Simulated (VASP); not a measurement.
Calculation: PBE GGA, VASP's PBE PAW potentials (set 64) (plane waves; VASP).

VASP ran on this input.

**POSCAR**
```
C
3.6435290
  0.0000000000   0.4999999433   0.4999999433
  0.4999999433   0.0000000000   0.4999999433
  0.4999999433   0.4999999433   0.0000000000
C
2
Cart
  0.0000000000   0.0000000000   0.0000000000
  0.2499999716   0.2499999716   0.2499999716
```

File KPOINTS:
```
kpoints
0
gamma
 12 12 12
0 0 0
```

**INCAR**
```
SYSTEM = C
PREC = Accurate; ENCUT = 520; LREAL = .FALSE.
LASPH = .TRUE.
EDIFF = 1E-8; NELM = 100; ALGO = Normal
ISMEAR = 0; SIGMA = 0.01
GGA = PE
LWAVE = .FALSE.; LCHARG = .FALSE.
LEPSILON = .TRUE.
```

POTCAR, in this order: C (PBE.64 set). Program: vasp_std.

The resulting files:

**OUTCAR**
```
 ion  position               nearest neighbor table
   1  0.000  0.000  0.000-   2 1.58   2 1.58   2 1.58   2 1.58
   2  0.250  0.250  0.250-   1 1.58   1 1.58   1 1.58   1 1.58
  LATTYP: Found a face centered cubic cell.
 ALAT       =     3.6435285866
 Subroutine PRICEL returns:
 Original cell was already a primitive cell.
 Subroutine GETGRP returns: Found 48 space group operations
The static configuration has the point symmetry T_d .
 The point group associated with its full space group is O_h .
The dynamic configuration has the point symmetry T_d .
 Subroutine INISYM returns: Found 48 space group operations
 Subroutine IBZKPT returns following result:
 Found     72 irreducible k-points:

 Following reciprocal coordinates:
            Coordinates               Weight
  0.000000  0.000000  0.000000      1.000000
  0.083333  0.000000  0.000000      8.000000
  0.166667  0.000000  0.000000      8.000000
  0.250000  0.000000  0.000000      8.000000
  0.333333  0.000000  0.000000      8.000000
  0.416667  0.000000  0.000000      8.000000
  0.500000  0.000000  0.000000      4.000000
  0.083333  0.083333  0.000000      6.000000
  0.166667  0.083333  0.000000     24.000000
  0.250000  0.083333  0.000000     24.000000
  0.333333  0.083333  0.000000     24.000000
  0.416667  0.083333  0.000000     24.000000
  0.500000  0.083333  0.000000     24.000000
 -0.416667  0.083333  0.000000     24.000000
 -0.333333  0.083333  0.000000     24.000000
 -0.250000  0.083333  0.000000     24.000000
 -0.166667  0.083333  0.000000     24.000000
 -0.083333  0.083333  0.000000     12.000000
  0.166667  0.166667  0.000000      6.000000
  0.250000  0.166667  0.000000     24.000000
  0.333333  0.166667  0.000000     24.000000
  0.416667  0.166667  0.000000     24.000000
  0.500000  0.166667  0.000000     24.000000
 -0.416667  0.166667  0.000000     24.000000
 -0.333333  0.166667  0.000000     24.000000
 -0.250000  0.166667  0.000000     24.000000
 -0.166667  0.166667  0.000000     12.000000
  0.250000  0.250000  0.000000      6.000000
  0.333333  0.250000  0.000000     24.000000
  0.416667  0.250000  0.000000     24.000000
  0.500000  0.250000  0.000000     24.000000
 -0.416667  0.250000  0.000000     24.000000
 -0.333333  0.250000  0.000000     24.000000
 -0.250000  0.250000  0.000000     12.000000
  0.333333  0.333333  0.000000      6.000000
  0.416667  0.333333  0.000000     24.000000
  0.500000  0.333333  0.000000     24.000000
 -0.416667  0.333333  0.000000     24.000000
 -0.333333  0.333333  0.000000     12.000000
  0.416667  0.416667  0.000000      6.000000
 Subroutine IBZKPT_HF returns following result:
   k-points           NKPTS =     72   k-points in BZ     NKDIM =     72   number of bands    NBANDS=      8
   number of dos      NEDOS =    301   number of ions     NIONS =      2
   total plane-waves  NPLWV =   8000
   dimension x,y,z NGX =    20 NGY =   20 NGZ =   20
   dimension x,y,z NGXF=    40 NGYF=   40 NGZF=   40
   ions per type =               2
   PREC   = accura    normal or accurate (medium, high low for compatibility)
   ISTART =      0    job   : 0-new  1-cont  2-samecut
   ICHARG =      2    charge: 1-file 2-atom 10-const
   ISPIN  =      1    spin polarized calculation?
   LNONCOLLINEAR =      F non collinear calculations
   LSORBIT =      F    spin-orbit coupling
   INIWAV =      1    electr: 0-lowe 1-rand  2-diag
   ENCUT  =  520.0 eV  38.22 Ry    6.18 a.u.   4.79  4.79  4.79*2*pi/ulx,y,z
   NELM   =    100;   NELMIN=  2; NELMDL= -5     # of ELM steps
   EDIFF  = 0.1E-07   stopping-criterion for ELM
   LREAL  =      F    real-space projection
...
```

### OSZICAR
```
...
RMM:   3    -0.324354080249E+02   -0.89949E-02   -0.11684E-02  1898   0.968E-01
RMM:   4    -0.324354256944E+02   -0.17670E-04   -0.14368E-04  1939   0.114E-01
RMM:   5    -0.324354289723E+02   -0.32779E-05   -0.29180E-06  1937   0.142E-02
RMM:   6    -0.324354291402E+02   -0.16794E-06   -0.12163E-08  1959   0.198E-03
RMM:   7    -0.324354291497E+02   -0.94878E-08   -0.63746E-08  1647   0.310E-04
 Linear response G [H, r] |phi>, progress :
  Direction:   2
       N       E                     dE             d eps       ncg     rms
RMM:   1    -0.368230716070E+02   -0.36823E+02   -0.60114E+01  2626   0.541E+01
RMM:   2    -0.331107334172E+02    0.37123E+01   -0.97253E-01  1820   0.102E+01
RMM:   3    -0.331169030865E+02   -0.61697E-02   -0.79224E-03  1951   0.807E-01
RMM:   4    -0.331169774669E+02   -0.74380E-04   -0.86631E-05  1981   0.945E-02
RMM:   5    -0.331169801599E+02   -0.26930E-05   -0.20998E-06  1980   0.112E-02
RMM:   6    -0.331169802830E+02   -0.12304E-06    0.11758E-09  1998   0.154E-03
RMM:   7    -0.331169802895E+02   -0.65882E-08   -0.11053E-08  1612   0.232E-04
 Linear response G [H, r] |phi>, progress :
  Direction:   3
       N       E                     dE             d eps       ncg     rms
RMM:   1    -0.219147821387E+02   -0.21915E+02    0.55199E+01  2559   0.523E+01
RMM:   2    -0.223915084200E+02   -0.47673E+00   -0.13003E+00  1791   0.108E+01
RMM:   3    -0.223913760716E+02    0.13235E-03   -0.22918E-02  1857   0.899E-01
RMM:   4    -0.223903462976E+02    0.10298E-02   -0.51540E-04  1922   0.118E-01
RMM:   5    -0.223903228226E+02    0.23475E-04   -0.28164E-05  1873   0.178E-02
RMM:   6    -0.223903212604E+02    0.15622E-05   -0.82762E-07  1815   0.283E-03
RMM:   7    -0.223903212092E+02    0.51177E-07   -0.43559E-07  1459   0.566E-04
RMM:   8    -0.223903212284E+02   -0.19199E-07   -0.37415E-06  1195   0.121E-04
RMM:   9    -0.223903212314E+02   -0.30627E-08   -0.38863E-06  1048   0.645E-05
RMM:  10    -0.223903212917E+02   -0.60257E-07    0.94716E-07   867   0.524E-05
RMM:  11    -0.223903214608E+02   -0.16912E-06   -0.25549E-07   704   0.516E-05
RMM:  12    -0.223903214608E+02    0.10814E-10    0.18988E-08   468   0.508E-05
 Linear response to external field (no local field effect), progress :
  Direction:   1
       N       E                     dE             d eps       ncg     rms          rms(c)
RMM:   1    -0.198932561174E+00   -0.19893E+00   -0.75751E-01  2346   0.296E+00
RMM:   2    -0.204243804936E+00   -0.53112E-02   -0.18591E-03  1803   0.391E-01
RMM:   3    -0.204260045983E+00   -0.16241E-04   -0.14510E-05  1800   0.273E-02
RMM:   4    -0.204260182597E+00   -0.13661E-06   -0.13259E-07  1823   0.305E-03
RMM:   5    -0.204260183654E+00   -0.10571E-08   -0.13747E-09  1527   0.265E-04
 Linear response to external field (no local field effect), progress :
  Direction:   2
       N       E                     dE             d eps       ncg     rms          rms(c)
RMM:   1    -0.197540000360E+00   -0.19754E+00   -0.73695E-01  2336   0.299E+00
RMM:   2    -0.202789390269E+00   -0.52494E-02   -0.17566E-03  1810   0.392E-01
RMM:   3    -0.202803547464E+00   -0.14157E-04   -0.13480E-05  1824   0.263E-02
RMM:   4    -0.202803670270E+00   -0.12281E-06   -0.11233E-07  1813   0.284E-03
RMM:   5    -0.202803671130E+00   -0.85972E-09   -0.11472E-09  1525   0.241E-04
 Linear response to external field (no local field effect), progress :
  Direction:   3
       N       E                     dE             d eps       ncg     rms          rms(c)
RMM:   1    -0.983974369070E-01   -0.98397E-01   -0.36318E-01  2330   0.222E+00
RMM:   2    -0.101210684875E+00   -0.28132E-02   -0.87388E-04  1796   0.276E-01
RMM:   3    -0.101219192254E+00   -0.85074E-05   -0.82376E-06  1814   0.197E-02
RMM:   4    -0.101219284274E+00   -0.92021E-07   -0.81467E-08  1845   0.224E-03
RMM:   5    -0.101219285096E+00   -0.82173E-09   -0.11849E-09  1425   0.214E-04
 Linear response to external field, progress :
  Direction:   1
       N       E                     dE             d eps       ncg     rms          rms(c)
RMM:   1    -0.164975124103E+00   -0.16498E+00   -0.61939E-01  5299   0.272E+00
RMM:   2    -0.169414739925E+00   -0.44396E-02   -0.14910E-03  4091   0.353E-01    0.759E-01
RMM:   3    -0.168989059335E+00    0.42568E-03   -0.77239E-04  4109   0.263E-01    0.453E-01
RMM:   4    -0.178543455412E+00   -0.95544E-02   -0.11894E-03  4057   0.341E-01    0.376E-02
RMM:   5    -0.179309413748E+00   -0.76596E-03   -0.20998E-05  4099   0.430E-02    0.407E-03
RMM:   6    -0.179350353443E+00   -0.40940E-04   -0.29730E-07  4303   0.570E-03    0.203E-03
RMM:   7    -0.179369293421E+00   -0.18940E-04   -0.16016E-07  4195   0.462E-03    0.196E-04
RMM:   8    -0.179370481918E+00   -0.11885E-05   -0.80848E-10  3947   0.303E-04    0.561E-05
RMM:   9    -0.179370420683E+00    0.61236E-07   -0.13031E-10  3532   0.124E-04    0.483E-06
 Linear response to external field, progress :
  Direction:   2
       N       E                     dE             d eps       ncg     rms          rms(c)
RMM:   1    -0.164947362675E+00   -0.16495E+00   -0.61912E-01  5314   0.272E+00
RMM:   2    -0.169414577196E+00   -0.44672E-02   -0.14994E-03  4091   0.353E-01    0.759E-01
RMM:   3    -0.168990459423E+00    0.42412E-03   -0.77281E-04  4109   0.262E-01    0.453E-01
RMM:   4    -0.178543651141E+00   -0.95532E-02   -0.11896E-03  4057   0.341E-01    0.376E-02
RMM:   5    -0.179309199760E+00   -0.76555E-03   -0.21006E-05  4101   0.430E-02    0.406E-03
RMM:   6    -0.179350377422E+00   -0.41178E-04   -0.29616E-07  4297   0.569E-03    0.203E-03
RMM:   7    -0.179369291074E+00   -0.18914E-04   -0.16012E-07  4194   0.462E-03    0.197E-04
RMM:   8    -0.179370484194E+00   -0.11931E-05   -0.80588E-10  3968   0.303E-04    0.562E-05
RMM:   9    -0.179370421447E+00    0.62747E-07   -0.97244E-11  3523   0.125E-04    0.484E-06
 Linear response to external field, progress :
  Direction:   3
       N       E                     dE             d eps       ncg     rms          rms(c)
RMM:   1    -0.164947512423E+00   -0.16495E+00   -0.61912E-01  5313   0.272E+00
RMM:   2    -0.169414578176E+00   -0.44671E-02   -0.14994E-03  4091   0.353E-01    0.759E-01
RMM:   3    -0.168990526200E+00    0.42405E-03   -0.77281E-04  4109   0.262E-01    0.453E-01
RMM:   4    -0.178543668606E+00   -0.95531E-02   -0.11896E-03  4057   0.341E-01    0.376E-02
RMM:   5    -0.179309185037E+00   -0.76552E-03   -0.21007E-05  4098   0.430E-02    0.406E-03
RMM:   6    -0.179350379953E+00   -0.41195E-04   -0.29609E-07  4300   0.569E-03    0.203E-03
RMM:   7    -0.179369291544E+00   -0.18912E-04   -0.16012E-07  4187   0.462E-03    0.197E-04
RMM:   8    -0.179370485165E+00   -0.11936E-05   -0.80464E-10  3967   0.303E-04    0.562E-05
RMM:   9    -0.179370421717E+00    0.63448E-07   -0.10238E-10  3530   0.125E-04    0.484E-06
```

**OUTCAR**
```
------------------------ aborting loop because EDIFF is reached ----------------------------------------

 HEAD OF MICROSCOPIC STATIC DIELECTRIC TENSOR (INDEPENDENT PARTICLE, excluding Hartree and local field effects)
 ------------------------------------------------------
           6.070770     0.000000     0.000000
           0.000000     6.070770     0.000000
          -0.000000     0.000000     6.070770
 ------------------------------------------------------

 MACROSCOPIC STATIC DIELECTRIC TENSOR (including local field effects in DFT)
 ------------------------------------------------------
           5.960103    -0.000000     0.000000
          -0.000000     5.960103     0.000000
          -0.000000     0.000000     5.960103
 ------------------------------------------------------

 PIEZOELECTRIC TENSOR (including local field effects)  for field in x, y, z        (e  Angst)
          XX          YY          ZZ          XY          YZ          ZX
  --------------------------------------------------------------------------------
  x     0.00000     0.00000    -0.00000     0.00000     0.00000     0.00000
  y     0.00000     0.00000     0.00000     0.00000     0.00000     0.00000
  z     0.00000     0.00000     0.00000    -0.00000     0.00000     0.00000

 PIEZOELECTRIC TENSOR (including local field effects)  for field in x, y, z        (C/m^2)
          XX          YY          ZZ          XY          YZ          ZX
  --------------------------------------------------------------------------------
  x     0.00000     0.00000    -0.00000     0.00000     0.00000     0.00000
  y     0.00000     0.00000     0.00000     0.00000     0.00000     0.00000
  z     0.00000     0.00000     0.00000    -0.00000     0.00000     0.00000

 BORN EFFECTIVE CHARGES (including local field effects) (in |e|, cummulative output)
 ---------------------------------------------------------------------------------
 ion    1
    1     0.00000     0.00000    -0.00000
    2     0.00000     0.00000     0.00000
    3     0.00000     0.00000     0.00000
 ion    2
    1    -0.00000     0.00000     0.00000
    2    -0.00000    -0.00000    -0.00000
    3    -0.00000     0.00000    -0.00000
```
(Selected blocks of OUTCAR.)

The compound is C in the diamond structure. This cell is one point of a volume scan, at 1.06 of the reference volume.
